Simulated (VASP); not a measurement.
# C₂H₄Br₂: screened Coulomb integrals of an active space by constrained RPA

C₂H₄Br₂, molecule in box, 8 atoms in the cell. PBE, constrained RPA for the effective Coulomb interaction; PAW potentials Br_GW, C_GW, H_GW (PBE set).

Room added around the molecule (Å): 8; Target states: HOMO-1 to LUMO+1; Empty bands asked for: 435; Cutoff of the response function (eV): 80.

## Input

INCAR.step1:
```
ENCUT = 420 ; PREC = Accurate
ISMEAR = -1 ; SIGMA = 0.02
LASPH = T ; EDIFF = 1E-7
GGA = PE ; ALGO = Normal
NELM = 150 ; LWAVE = T
LCHARG = F
```

INCAR.step2, as INCAR.step1 but for:
```
- NELM = 150
+ NELM = 40
+ NELMIN = 12
+ NBANDS = 448
+ LOPTICS = T
```

INCAR.step3:
```
SYSTEM = H2CBr
ENCUT = 420 ; PREC = Accurate
ISMEAR = -1 ; SIGMA = 0.02
LASPH = .TRUE. ; GGA = PE
ALGO = CRPA ; NBANDS = 448
ENCUTGW = 80 ; PRECFOCK = Fast
LOCALIZED_BASIS = BLOCH ; LWAVE = .FALSE.
LCHARG = .FALSE. ; NCRPA_BANDS = 12 13 14 15
NTARGET_STATES = 12 13 14 15
```

KPOINTS:
```
k-points
0
Gamma
  1 1 1
```

POSCAR:
```
H2CBr
1.0
   11.7200000000      0.0000000000      0.0000000000
    0.0000000000     11.7500000000      0.0000000000
    0.0000000000      0.0000000000     10.5100000000
Br C H
2 2 4
Direct
    0.3413139900      0.5398808600      0.4345052300
    0.5532849800      0.3405702100      0.5503568000
    0.4848634900      0.5739063800      0.5177783100
    0.5781228700      0.4920936200      0.4829733500
    0.5081058000      0.6594297900      0.4869219800
    0.4678412900      0.5742127700      0.6195195000
    0.5870989800      0.4829191500      0.3804805000
    0.6586860100      0.5209617100      0.5236203600
```

Commands (each step's output is kept before the next begins):
```
cat potpaw_PBE.64/Br_GW/POTCAR potpaw_PBE.64/C_GW/POTCAR potpaw_PBE.64/H_GW/POTCAR > POTCAR
cp INCAR.step1 INCAR
mpirun -np 4 vasp_std > vasp.out
cp INCAR.step2 INCAR
mpirun -np 4 vasp_std > vasp.out
cp INCAR.step3 INCAR
mpirun -np 4 vasp_std > vasp.out
```

## Result

- Screened Coulomb integral, mean over all pairs of target states (eV): 5.57
- Bare Coulomb integral, mean over all pairs (eV): 6.76
- Screened exchange between different states, mean (eV): 0.31
- Bare exchange between different states, mean (eV): 0.50

Target levels:

| Band | Energy (eV) | Occupation |
|---|---|---|
| 12 | -6.36 | 1.00 |
| 13 | -6.18 | 1.00 |
| 14 | -1.14 | 0.00 |
| 15 | -0.63 | 0.00 |

Screened density-density integrals (eV):

| Band | 12 | 13 | 14 | 15 |
|---|---|---|---|---|
| 12 | 6.36 | 5.93 | 5.41 | 5.26 |
| 13 | 5.93 | 6.50 | 5.41 | 5.26 |
| 14 | 5.41 | 5.41 | 5.56 | 5.40 |
| 15 | 5.26 | 5.26 | 5.40 | 5.33 |

Screened exchange integrals (eV):

| Band | 12 | 13 | 14 | 15 |
|---|---|---|---|---|
| 12 | 6.36 | 0.33 | 0.15 | 0.13 |
| 13 | 0.33 | 6.50 | 0.15 | 0.13 |
| 14 | 0.15 | 0.15 | 5.56 | 0.99 |
| 15 | 0.13 | 0.13 | 0.99 | 5.33 |

Bare density-density integrals (eV):

| Band | 12 | 13 | 14 | 15 |
|---|---|---|---|---|
| 12 | 7.98 | 7.47 | 6.46 | 6.26 |
| 13 | 7.47 | 8.23 | 6.40 | 6.21 |
| 14 | 6.46 | 6.40 | 6.79 | 6.58 |
| 15 | 6.26 | 6.21 | 6.58 | 6.47 |

VASP 6.6.1 took 282 s on 4 cores (Intel Xeon Platinum 8488C (Sapphire Rapids)), a shared host.
